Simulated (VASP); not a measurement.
An input for Quantum ESPRESSO's pw.x (written as the equivalent of a VASP run, and not itself run):

```
&CONTROL
  calculation = 'vc-relax'
  pseudo_dir = './pseudo'
  outdir = './out'
  tprnfor = .true.
  tstress = .true.
  nstep = 50
  forc_conv_thr = 0.00039
/
&SYSTEM
  ibrav = 0
  nat = 8
  ntyp = 2
  ecutwfc = 96
  occupations = 'smearing'
  smearing = 'gaussian'
  degauss = 0.009996
  input_dft = 'pbe'
  nspin = 2
  starting_magnetization(1) = 0.4
/
&ELECTRONS
  conv_thr = 7.3e-08
  electron_maxstep = 100
/
&IONS
/
&CELL
/
ATOMIC_SPECIES
  Mn 54.938 Mn.upf
  As 74.922 As.upf
CELL_PARAMETERS angstrom
     3.4822720    0.0000000    0.0000000
    -1.7411360    3.0157360    0.0000000
     0.0000000    0.0000000   11.7478850
ATOMIC_POSITIONS crystal
  Mn   0.3333330  0.6666670  0.1250000
  Mn   0.6666670  0.3333330  0.6250000
  Mn   0.6666670  0.3333330  0.8750000
  Mn   0.3333330  0.6666670  0.3750000
  As   0.0000000  0.0000000  0.0000000
  As   0.0000000  0.0000000  0.5000000
  As   0.3333330  0.6666670  0.7500000
  As   0.6666670  0.3333330  0.2500000
K_POINTS automatic
  4 4 1 0 0 0
```

Question: Translate this input to VASP (INCAR, KPOINTS, POSCAR, choice of POTCAR).

Answer: Several could match; the one computed here: 
KPOINTS:
```
Automatic mesh
0
Gamma
4 4 1
0 0 0
```

**INCAR**
```
SYSTEM = MnAs
PREC = Accurate; ENCUT = 300; LREAL = F
LASPH = T
EDIFF = 1E-6; NELM = 100; ALGO = Normal
LMAXMIX = 4
ISMEAR = 0; SIGMA = 0.136
GGA = PE
MAGMOM = 4*4.0 4*0.0
ISPIN = 2
IBRION = 2; NSW = 50; ISIF = 3
EDIFFG = -0.01
LWAVE = F; LCHARG = F; LORBIT = 11
```

**POSCAR**
```
MnAs
1
    3.4822720000     0.0000000000     0.0000000000
   -1.7411360000     3.0157360000     0.0000000000
    0.0000000000     0.0000000000    11.7478850000
Mn As
4 4
Direct
  0.3333330000   0.6666670000   0.1250000000
  0.6666670000   0.3333330000   0.6250000000
  0.6666670000   0.3333330000   0.8750000000
  0.3333330000   0.6666670000   0.3750000000
  0.0000000000   0.0000000000   0.0000000000
  0.0000000000   0.0000000000   0.5000000000
  0.3333330000   0.6666670000   0.7500000000
  0.6666670000   0.3333330000   0.2500000000
```

POTCAR, in this order: Mn_pv As (PBE.64 set). Program: vasp_std.

The two are equivalent in intent, not identical: the potentials are each code's own (VASP's PAW set, PseudoDojo norm-conserving files in pw.x), so ENCUT and ecutwfc are chosen apart and not converted; conv_thr bounds pw.x's estimated SCF error, while EDIFF bounds the energy change between steps; starting_magnetization is a fraction of the valence charge and MAGMOM a moment in μB, so they match only roughly; forc_conv_thr acts on force components and is met together with etot_conv_thr.

The structure was generated: MnAs was put into an ordered model structure, which need not be its known phase. This run relaxes it. Symmetry was kept, so distortions that lower it aren't found. The k-mesh is coarse (spacing up to 0.53 per Å, 2π included), so the numbers may not be converged in it. The run is one of a series of settings (EDIFFG = -0.01, IBRION = 2, ISIF = 3, NSW = 50 against the base run), some of them coarse on purpose.
